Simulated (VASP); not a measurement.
Given:

```xyz
3
Lattice="0.0000 3.2495 3.2495 3.2495 0.0000 3.2495 3.2495 3.2495 0.0000" Properties=species:S:1:pos:R:3 pbc="T T T"
Na     1.6247     1.6247     1.6247
Na     4.8742     4.8742     4.8742
S      0.0000     3.2495     3.2495
```

All values below come from PBEsol GGA, VASP's PBE PAW potentials (set 64) (plane waves; VASP). Numerical set-up: 480 eV cut-off, 8×8×8 Γ-centred mesh, Gaussian smearing of 0.050 eV, potentials Na_pv S.

Each row applies one change to this cell, which was relaxed at other settings and keeps the small stress of the first row; at a fixed cut-off the stress holds a Pulay part, so it need not integrate to ΔE exactly. Stress is in GPa, positive when the cell is compressed; gaps are those on the k-mesh, and 0.00 means metallic.

```csv
change,ΔE (meV/atom),σxx,σyy,σzz,"largest shear component, with its sign (GPa)",largest force (eV/Å),gap (eV)
none,0.0,0.05,0.05,0.05,0.00,0.000,2.43
shear strain γ_xy = +0.5 % with the ions relaxed,0.0,0.05,0.05,0.05,-0.10,0.003,2.42
shear strain γ_xy = -0.5 % with the ions relaxed,0.0,0.05,0.05,0.05,0.10,0.003,2.42
shear strain γ_xy = +1.0 % with the ions relaxed,0.1,0.05,0.05,0.05,-0.18,0.001,2.41
shear strain γ_xy = -1.0 % with the ions relaxed,0.1,0.05,0.05,0.05,0.18,0.001,2.41
shear strain γ_xy = +1.5 % with the ions relaxed,0.3,0.04,0.04,0.05,-0.27,0.000,2.41
shear strain γ_xy = -1.5 % with the ions relaxed,0.3,0.04,0.04,0.05,0.27,0.001,2.41
shear strain γ_xy = +2.0 % with the ions relaxed,0.5,0.04,0.04,0.05,-0.36,0.001,2.40
shear strain γ_xy = -2.0 % with the ions relaxed,0.5,0.04,0.04,0.05,0.36,0.001,2.40
shear strain γ_xy = +2.5 % with the ions relaxed,0.8,0.05,0.05,0.05,-0.45,0.000,2.39
shear strain γ_xy = -2.5 % with the ions relaxed,0.8,0.05,0.05,0.05,0.45,0.000,2.39
shear strain γ_xy = +3.0 % with the ions relaxed,1.1,0.06,0.06,0.07,-0.54,0.000,2.38
shear strain γ_xy = -3.0 % with the ions relaxed,1.1,0.05,0.05,0.05,0.54,0.000,2.38
```

Failed runs are left out, and for metals the shear rows, which the mesh's noise covers.

The compound is Na2S in the antifluorite structure.
